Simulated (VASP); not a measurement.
OSZICAR of a VASP run on Be2C (antifluorite):

**OSZICAR**
```
       N       E                     dE             d eps       ncg     rms          rms(c)
DAV:   1     0.691909281258E+01    0.69191E+01   -0.40147E+03   560   0.905E+02
DAV:   2    -0.159583272543E+02   -0.22877E+02   -0.22463E+02   904   0.124E+02
DAV:   3    -0.165234121889E+02   -0.56508E+00   -0.56508E+00   648   0.191E+01
DAV:   4    -0.165274267325E+02   -0.40145E-02   -0.40145E-02   928   0.155E+00
DAV:   5    -0.165274279056E+02   -0.11731E-05   -0.11731E-05   616   0.223E-02    0.529E+00
DAV:   6    -0.155517881457E+02    0.97564E+00   -0.43762E+00   600   0.114E+01    0.207E+00
DAV:   7    -0.155319373857E+02    0.19851E-01   -0.14257E-01   824   0.280E+00    0.122E+00
DAV:   8    -0.155311642176E+02    0.77317E-03   -0.76457E-03   576   0.111E+00    0.201E-01
DAV:   9    -0.155311696256E+02   -0.54081E-05   -0.44503E-05   936   0.753E-02    0.170E-01
DAV:  10    -0.155312329881E+02   -0.63363E-04   -0.38030E-04   616   0.129E-01    0.227E-02
DAV:  11    -0.155312212185E+02    0.11770E-04   -0.46161E-05   632   0.412E-02    0.886E-03
DAV:  12    -0.155312207843E+02    0.43420E-06   -0.81608E-06   760   0.195E-02    0.176E-03
DAV:  13    -0.155312209496E+02   -0.16530E-06   -0.83682E-08   512   0.295E-03    0.824E-04
DAV:  14    -0.155312209416E+02    0.80825E-08   -0.25822E-08   312   0.106E-03
   1 F= -.15531221E+02 E0= -.15531221E+02  d E =-.260266E-16
```

Q: Which electronic solver shows in the log?

A: It is blocked Davidson (ALGO = Normal, or the opening steps of other solvers). The INCAR had ALGO = Normal.

Q: Can the final energy be trusted as converged?

A: Self-consistency was reached. It stopped with EDIFF = 1E-7, NELM = 100 (vdW-DF-cx, plane waves, VASP's PBE PAW potentials (set 64)).

The compound is Be2C in the antifluorite structure. This cell is one point of a volume scan, at 1.06 of the reference volume.
